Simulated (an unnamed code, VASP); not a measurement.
# RePd (Pd-Re stack, (100) layers): VASP beside the unnamed code, part 2 of 2

One calculation is typed for both programs; each brings its own data sets. How far apart do they land? The cell is taken from a series of runs on this material, whose earlier steps may have relaxed, scaled, displaced or heated it; both programs get it as it stands.

VASP 6.6.1 and the unnamed code.

So far: Set-up; the unnamed code: zone-centre phonons, PBE.

### Step 3. VASP: zone-centre phonons, PBE

Level of this step: PBE; plane waves and PAW (Pd, Re) (VASP).

The same cell, functional, mesh and smearing now go to VASP, with its own data sets.

Lines of VASP's logs that name or quote its potential files are left out.

INCAR reads:

```
SYSTEM = RePd
PREC = Accurate
ENCUT = 600
EDIFF = 1E-08
NELM = 120
ISMEAR = -1
SIGMA = 0.1
LREAL = .FALSE.
ALGO = Normal
GGA = PE
NBANDS = 14
LASPH = .TRUE.
LORBIT = 11
LWAVE = .FALSE.
LCHARG = .FALSE.
ISIF = 2
IBRION = 8
GGA_COMPAT = .FALSE.
NELMDL = -8
KPAR = 2
```

POSCAR reads:

```
RePd
1.0
    2.6230435308      0.0000000000      0.0000000000
    0.0000000000      2.6230435308      0.0000000000
    0.0000000000      0.0000000000     27.6888403229
Pd Re
1 1
Direct
    0.0000000000      0.0000000000      0.1980767526
    0.5000000000      0.5000000000      0.2694191717
```

KPOINTS reads:

```
Automatic mesh
0
Gamma
20 20 1
0 0 0
```

PAW data sets: Pd and Re (PBE family, release 64).

Launch:

```sh
mpirun -np 2 vasp_std
```

Numbers of over 12 decimals in the logs are rounded to 6 here.

The program printed:

```text
[banner, memory and clock lines left out]
running    2 mpi-ranks, on    1 nodes
 distrk:  each k-point on    1 cores,    2 groups
 distr:  one band on    1 cores,    1 groups

 POSCAR found type information on POSCAR PdRe
 POSCAR found :  2 types and       2 ions
 LDA part: xc-table for (Slater+PW92), standard interpolation
 POSCAR, INCAR and KPOINTS ok, starting setup
 FFT: planning ... GRIDC
 FFT: planning ... GRID_SOFT
 FFT: planning ... GRID
 WAVECAR not read
 entering main loop
       N       E                     dE             d eps       ncg     rms          rms(c)
DAV:   1     0.846797949326E+02    0.84680E+02   -0.63175E+03  2782   0.990E+02
DAV:   2    -0.109481424330E+02   -0.95628E+02   -0.86854E+02  2950   0.190E+02
DAV:   3    -0.160141069495E+02   -0.50660E+01   -0.44290E+01  3024   0.519E+01
DAV:   4    -0.162367334400E+02   -0.22263E+00   -0.21546E+00  2504   0.793E+00
DAV:   5    -0.162491099032E+02   -0.12376E-01   -0.12312E-01  2782   0.208E+00
DAV:   6    -0.162494235572E+02   -0.31365E-03   -0.31353E-03  2780   0.472E-01
DAV:   7    -0.162494396072E+02   -0.16050E-04   -0.16050E-04  2790   0.883E-02
DAV:   8    -0.162494398602E+02   -0.25297E-06   -0.25276E-06  2742   0.121E-02    0.241E+01
DAV:   9    -0.156402566292E+02    0.60918E+00   -0.22562E+00  3154   0.443E+01    0.837E+00
DAV:  10    -0.183287428213E+02   -0.26885E+01   -0.14901E+01  2958   0.936E+01    0.118E+01
DAV:  11    -0.155259115738E+02    0.28028E+01   -0.34213E+00  3024   0.409E+01    0.416E+00
DAV:  12    -0.152290894444E+02    0.29682E+00   -0.78397E-01  2980   0.215E+01    0.634E-01
DAV:  13    -0.152379990599E+02   -0.89096E-02   -0.86521E-02  2750   0.487E+00    0.804E-01
DAV:  14    -0.152269423559E+02    0.11057E-01   -0.15046E-02  2904   0.352E+00    0.238E-01
[...]
DAV:  26    -0.152261508217E+02   -0.31125E-05   -0.11743E-07  2066   0.212E-03    0.179E-04
DAV:  27    -0.152261514825E+02   -0.66077E-06   -0.17838E-08  1976   0.117E-03    0.860E-05
DAV:  28    -0.152261516202E+02   -0.13769E-06   -0.23823E-09  1702   0.830E-04    0.106E-04
DAV:  29    -0.152261517768E+02   -0.15659E-06   -0.29520E-09  1692   0.975E-04    0.626E-05
DAV:  30    -0.152261518109E+02   -0.34101E-07   -0.11450E-09  1782   0.736E-04    0.625E-05
DAV:  31    -0.152261518278E+02   -0.16940E-07   -0.57120E-10  1650   0.369E-04    0.883E-05
DAV:  32    -0.152261518445E+02   -0.16692E-07   -0.52428E-10  1674   0.575E-04    0.482E-05
DAV:  33    -0.152261518483E+02   -0.38215E-08   -0.24190E-10  1704   0.254E-04
   1 F= -.15226152E+02 E0= -.15187157E+02  d E =-.779891E-01
 Linear response reoptimize wavefunctions to high precision
DAV:   1    -0.152261518514E+02   -0.30623E-08   -0.17691E-10  1620   0.221E-04
DAV:   2    -0.152261518514E+02    0.31832E-10   -0.11914E-10  1590   0.210E-04
 Linear response DOF=           4
 Linear response progress:
  Degree of freedom:   1/  4
       N       E                     dE             d eps       ncg     rms          rms(c)
RMM:   1    -0.239763115965E+00   -0.23976E+00   -0.20389E-01  6947   0.494E+00
RMM:   2    -0.241729970953E+00   -0.19669E-02   -0.11565E-02  5502   0.147E+00    0.916E-02
RMM:   3    -0.242152754460E+00   -0.42278E-03   -0.21831E-03  6681   0.358E-01    0.654E-02
RMM:   4    -0.242078685981E+00    0.74068E-04   -0.13605E-04  6402   0.855E-02    0.231E-02
RMM:   5    -0.242095437948E+00   -0.16752E-04   -0.65375E-05  6927   0.520E-02    0.110E-02
RMM:   6    -0.242083398344E+00    0.12040E-04   -0.20491E-06  5836   0.195E-02    0.916E-03
RMM:   7    -0.242041140922E+00    0.42257E-04   -0.65464E-06  6446   0.186E-02    0.161E-03
RMM:   8    -0.242041053852E+00    0.87070E-07   -0.27480E-07  6623   0.509E-03    0.449E-04
RMM:   9    -0.242037172239E+00    0.38816E-05   -0.14095E-08  6890   0.109E-03    0.143E-04
RMM:  10    -0.242036868097E+00    0.30414E-06    0.23423E-09  6474   0.327E-04    0.604E-05
RMM:  11    -0.242036644032E+00    0.22406E-06   -0.85483E-10  6774   0.133E-04    0.135E-05
RMM:  12    -0.242036624230E+00    0.19802E-07    0.18660E-09  7209   0.508E-05    0.636E-06
RMM:  13    -0.242036628039E+00   -0.38092E-08    0.15639E-09  7181   0.169E-05    0.384E-06
 first order change of Fermi-energy  -0.15668E-02
 force on displaced ion       1 direction 1 :  -3.163   0.000   0.000
 Linear response progress:
  Degree of freedom:   2/  4
       N       E                     dE             d eps       ncg     rms          rms(c)
RMM:   1    -0.262696532876E+00   -0.26270E+00    0.68076E-02  2311   0.205E+01
RMM:   2    -0.305362303893E+00   -0.42666E-01   -0.77927E-02  3967   0.231E+00    0.313E-01
RMM:   3    -0.309108689778E+00   -0.37464E-02   -0.10201E-02  3652   0.102E+00    0.547E-01
RMM:   4    -0.306122486001E+00    0.29862E-02   -0.14942E-03  3160   0.512E-01    0.226E-01
RMM:   5    -0.306595765627E+00   -0.47328E-03   -0.70980E-04  3562   0.206E-01    0.486E-02
RMM:   6    -0.306822402412E+00   -0.22664E-03   -0.58293E-05  4024   0.593E-02    0.164E-02
RMM:   7    -0.306747968427E+00    0.74434E-04   -0.45962E-06  3336   0.251E-02    0.862E-03
RMM:   8    -0.306646324316E+00    0.10164E-03   -0.96424E-06  4066   0.206E-02    0.237E-03
RMM:   9    -0.306658767511E+00   -0.12443E-04   -0.61426E-07  3529   0.792E-03    0.883E-04
RMM:  10    -0.306655126878E+00    0.36406E-05   -0.57166E-08  3962   0.199E-03    0.351E-04
RMM:  11    -0.306656384761E+00   -0.12579E-05   -0.29139E-08  4112   0.106E-03    0.344E-04
RMM:  12    -0.306663905179E+00   -0.75204E-05    0.46878E-08  4067   0.104E-03    0.134E-04
RMM:  13    -0.306667232517E+00   -0.33273E-05    0.40715E-08  4358   0.649E-04    0.267E-04
RMM:  14    -0.306666524419E+00    0.70810E-06    0.33658E-08  4227   0.772E-04    0.409E-05
RMM:  15    -0.306666745660E+00   -0.22124E-06    0.18977E-07  4197   0.189E-04    0.255E-05
RMM:  16    -0.306666817533E+00   -0.71873E-07    0.38268E-08  4320   0.147E-04    0.185E-05
RMM:  17    -0.306666898338E+00   -0.80805E-07    0.80347E-08  4183   0.706E-05    0.129E-05
RMM:  18    -0.306666736867E+00    0.16147E-06    0.20934E-08  4072   0.587E-05    0.573E-06
RMM:  19    -0.306666774599E+00   -0.37733E-07    0.31635E-08  4314   0.209E-05    0.502E-06
RMM:  20    -0.306666859736E+00   -0.85136E-07    0.99452E-09  4169   0.212E-05    0.230E-06
RMM:  21    -0.306666861129E+00   -0.13931E-08    0.12365E-08  4183   0.100E-05    0.211E-06
 first order change of Fermi-energy   0.48368E+00
 force on displaced ion       1 direction 3 :   0.000  -0.000  -6.773
 Linear response progress:
  Degree of freedom:   3/  4
       N       E                     dE             d eps       ncg     rms          rms(c)
RMM:   1    -0.769961465910E-01   -0.76996E-01   -0.36330E+00  3441   0.124E+02
RMM:   2    -0.145021809515E+00   -0.68026E-01   -0.73702E-02  7744   0.227E+00    0.153E-01
RMM:   3    -0.144390529866E+00    0.63128E-03   -0.96814E-04  7154   0.259E-01    0.952E-02
RMM:   4    -0.143735050183E+00    0.65548E-03   -0.86299E-04  7452   0.253E-01    0.176E-02
RMM:   5    -0.143759464160E+00   -0.24414E-04   -0.31861E-05  7549   0.463E-02    0.125E-02
RMM:   6    -0.143767447849E+00   -0.79837E-05   -0.16184E-06  7205   0.221E-02    0.124E-02
RMM:   7    -0.143776886048E+00   -0.94382E-05   -0.52960E-06  7314   0.268E-02    0.103E-03
RMM:   8    -0.143773938432E+00    0.29476E-05   -0.63293E-07  8074   0.498E-03    0.519E-04
RMM:   9    -0.143772106122E+00    0.18323E-05    0.43541E-09  8146   0.873E-04    0.201E-04
RMM:  10    -0.143771829950E+00    0.27617E-06   -0.28613E-08  8007   0.460E-04    0.721E-05
RMM:  11    -0.143771890823E+00   -0.60873E-07   -0.97992E-10  7959   0.157E-04    0.208E-05
RMM:  12    -0.143771917709E+00   -0.26886E-07    0.18646E-10  8527   0.470E-05    0.107E-05
RMM:  13    -0.143771915601E+00    0.21079E-08   -0.83155E-10  8282   0.200E-05    0.232E-06
 first order change of Fermi-energy  -0.19183E-03
 force on displaced ion       2 direction 1 :  -3.163   0.000  -0.000
 Linear response progress:
  Degree of freedom:   4/  4
       N       E                     dE             d eps       ncg     rms          rms(c)
RMM:   1    -0.142396084362E+00   -0.14240E+00   -0.44984E+00  1884   0.136E+02
RMM:   2    -0.217416232213E+00   -0.75020E-01   -0.74267E-02  4182   0.220E+00    0.287E-01
RMM:   3    -0.217640938780E+00   -0.22471E-03   -0.14193E-03  3875   0.346E-01    0.248E-01
RMM:   4    -0.218113790215E+00   -0.47285E-03   -0.82622E-04  3761   0.347E-01    0.180E-01
RMM:   5    -0.217638624304E+00    0.47517E-03   -0.42633E-04  3735   0.295E-01    0.196E-02
RMM:   6    -0.217655754938E+00   -0.17131E-04   -0.75683E-05  4140   0.551E-02    0.157E-02
RMM:   7    -0.217617606234E+00    0.38149E-04   -0.59420E-06  3935   0.280E-02    0.503E-03
RMM:   8    -0.217584717185E+00    0.32889E-04   -0.11789E-06  4557   0.830E-03    0.194E-03
RMM:   9    -0.217586429626E+00   -0.17124E-05   -0.88846E-08  3547   0.483E-03    0.855E-04
RMM:  10    -0.217587846608E+00   -0.14170E-05   -0.68795E-08  4339   0.222E-03    0.289E-04
RMM:  11    -0.217587439197E+00    0.40741E-06   -0.62018E-09  3878   0.789E-04    0.127E-04
RMM:  12    -0.217587193889E+00    0.24531E-06   -0.39171E-10  4200   0.304E-04    0.458E-05
RMM:  13    -0.217586374483E+00    0.81941E-06    0.18549E-09  4607   0.164E-04    0.252E-05
RMM:  14    -0.217586298213E+00    0.76270E-07    0.26181E-09  4249   0.104E-04    0.276E-05
RMM:  15    -0.217586394976E+00   -0.96763E-07   -0.97012E-09  4318   0.114E-04    0.984E-06
RMM:  16    -0.217586406759E+00   -0.11784E-07   -0.20152E-08  4561   0.403E-05    0.735E-06
RMM:  17    -0.217586414361E+00   -0.76013E-08   -0.30611E-09  4432   0.249E-05    0.336E-06
 first order change of Fermi-energy  -0.48301E+00
 force on displaced ion       2 direction 3 :   0.000  -0.000  -6.771
 Linear response finished
```

From OUTCAR (step 3):

```text
ion  position               nearest neighbor table
   1  0.000  0.000  0.198-   2 2.71   2 2.71   2 2.71   2 2.71
   2  0.500  0.500  0.269-   1 2.71   1 2.71   1 2.71   1 2.71

  LATTYP: Found a simple tetragonal cell.
 ALAT       =     2.6230435308
 C/A-ratio  =    10.5559972596

 Subroutine GETGRP returns: Found  8 space group operations
 (whereof  8 operations were pure point group operations)

The static configuration has the point symmetry C_4v.

 Found     66 irreducible k-points:

   k-points           NKPTS =     66   k-points in BZ     NKDIM =     66   number of bands    NBANDS=     14

   dimension x,y,z NGX =    24 NGY =   24 NGZ =  224
   dimension x,y,z NGXF=    48 NGYF=   48 NGZF=  448

   ENCUT  =  600.0 eV  44.10 Ry    6.64 a.u.   5.24  5.24 55.30*2*pi/ulx,y,z

   NELECT =      17.0000    total number of electrons

 k-points in reciprocal lattice and weights: Automatic mesh
   0.00000000  0.00000000  0.00000000       0.003
   0.05000000  0.00000000  0.00000000       0.010
   0.10000000  0.00000000  0.00000000       0.010
   0.15000000  0.00000000  0.00000000       0.010
   0.20000000  0.00000000  0.00000000       0.010
   0.25000000  0.00000000  0.00000000       0.010
   0.30000000  0.00000000  0.00000000       0.010
   0.35000000  0.00000000  0.00000000       0.010
   0.40000000  0.00000000  0.00000000       0.010
[...]
0.50000000  0.45000000  0.00000000       0.010
   0.50000000  0.50000000  0.00000000       0.003

 average (electrostatic) potential at core
       1 -83.3633       2 -50.2762

  Total       -0.1254419     -0.1254419     -0.0527949      0.0000000      0.0000000      0.0000000
  in kB       -1.0549632     -1.0549632     -0.4440043      0.0000000      0.0000000      0.0000000
  external PRESSURE =      -0.8513102 kB  Pullay stress =       0.0000000 kB

  energy-cutoff  :      600.00
  volume of cell :      190.51
      direct lattice vectors                 reciprocal lattice vectors
     2.623043531  0.000000000  0.000000000     0.381236525  0.000000000  0.000000000
     0.000000000  2.623043531  0.000000000     0.000000000  0.381236525  0.000000000
     0.000000000  0.000000000 27.688840323     0.000000000  0.000000000  0.036115633

 POSITION                                       TOTAL-FORCE (eV/Angst)
 -----------------------------------------------------------------------------------
      0.00000      0.00000      5.48452         0.000000      0.000000      0.018247
      1.31152      1.31152      7.45990         0.000000     -0.000000     -0.018247
 -----------------------------------------------------------------------------------
    total drift:                                0.000000      0.000000      0.000568

 Eigenvectors and eigenvalues of the dynamical matrix
 ----------------------------------------------------

   1 f  =    4.943863 THz    31.063208 2PiTHz  164.909523 cm-1    20.446166 meV
             X         Y         Z           dx          dy          dz
      0.000000  0.000000  5.484516     0.000000    0.000000    0.797754
      1.311522  1.311522  7.459904     0.000000    0.000000   -0.602983

   2 f  =    3.378642 THz    21.228631 2PiTHz  112.699353 cm-1    13.972933 meV
             X         Y         Z           dx          dy          dz
      0.000000  0.000000  5.484516    -0.797670   -0.000000    0.000000
      1.311522  1.311522  7.459904     0.603094   -0.000000    0.000000

   3 f  =    3.378642 THz    21.228631 2PiTHz  112.699353 cm-1    13.972933 meV
             X         Y         Z           dx          dy          dz
      0.000000  0.000000  5.484516     0.000000   -0.797670    0.000000
      1.311522  1.311522  7.459904     0.000000    0.603094    0.000000

   4 f/i=    0.000180 THz     0.001133 2PiTHz    0.006017 cm-1     0.000746 meV
             X         Y         Z           dx          dy          dz
      0.000000  0.000000  5.484516    -0.426452   -0.426452    0.000000
      1.311522  1.311522  7.459904    -0.564038   -0.564038    0.000000

   5 f/i=    0.000180 THz     0.001133 2PiTHz    0.006017 cm-1     0.000746 meV
             X         Y         Z           dx          dy          dz
      0.000000  0.000000  5.484516     0.426452   -0.426452    0.000000
      1.311522  1.311522  7.459904     0.564038   -0.564038    0.000000

   6 f/i=    0.000426 THz     0.002675 2PiTHz    0.014202 cm-1     0.001761 meV
             X         Y         Z           dx          dy          dz
      0.000000  0.000000  5.484516     0.000000    0.000000   -0.602983
      1.311522  1.311522  7.459904     0.000000    0.000000   -0.797754

 ELASTIC MODULI CONTR FROM IONIC RELAXATION (kBar)
 Direction    XX          YY          ZZ          XY          YZ          ZX
 --------------------------------------------------------------------------------
 XX        -226.9090   -226.9090   -224.5420      0.0000      0.0000      0.0000
 YY        -226.9090   -226.9090   -224.5420      0.0000      0.0000      0.0000
 ZZ        -224.5420   -224.5420   -222.1996      0.0000      0.0000      0.0000
 XY           0.0000      0.0000      0.0000      0.0000      0.0000      0.0000
 YZ           0.0000      0.0000      0.0000      0.0000    -70.6524      0.0000
 ZX           0.0000      0.0000      0.0000      0.0000      0.0000    -86.9534
 --------------------------------------------------------------------------------
```

The data set Re keeps the semicore shell frozen, which is cheaper and a little less accurate.

### Step 4. Differences

Known differences besides the potentials themselves: the unnamed code cuts the interaction across the vacuum, VASP repeats the sheet without a dipole correction; the data sets hold 33 valence electrons in the unnamed code (on its PAW soft_1 files) and 17 in VASP; the cutoff is 420 eV in the unnamed code and 600 eV in VASP. Total energies have different zeros and are not compared.

Both answers:

```csv
quantity,unnamed code,VASP,difference
optical mode 1 to 2 (cm⁻¹),113.6,112.7,+0.79 %
optical mode 3 (cm⁻¹),165.8,164.9,+0.54 %
```

Modes are paired by rising frequency, not by their patterns, so a pair may set unlike modes beside each other; they are those without the splitting of longitudinal modes. Where the cell holds vacuum, a pressure given here is an average over it and none of the material.

### Step 5. Summary of results

```yaml
r_m_s_difference_of_the_optical_zone_centre_modes_each_program_s_sorted_by_frequency_zone_centre_phonons_pbe: 0.89 cm⁻¹
difference_in_optical_mode_1_to_2_zone_centre_phonons_pbe: +0.8 %
```

In words: The r.m.s. difference of the optical zone-centre modes, each program's sorted by frequency is 0.89 cm⁻¹ (zone-centre phonons, PBE). The data sets hold unlike numbers of valence electrons (33 in the unnamed code and 17 in VASP), so part of the differences may come from the potentials. Among the rows given in per cent, the largest difference of the zone-centre phonons, PBE pair is in optical mode 1 to 2, +0.8 %. How closely two codes agree says nothing of how well the functional describes the real material.

[Lines on the potential files, build, host, timing and source positions are cut from VASP's logs without a mark.]

[Logs are printed without paths, hosts, clocks, repeated set-up lines and the standing remarks that a program may print on its own settings, such as how far it seeks lower states.]

[Hosts, paths, dates, database ids (printed as entryN), source tags and the programs' standing remarks are cut or masked in the printed files.]

[VASP runs that did not converge can be left out without a line of their own.]
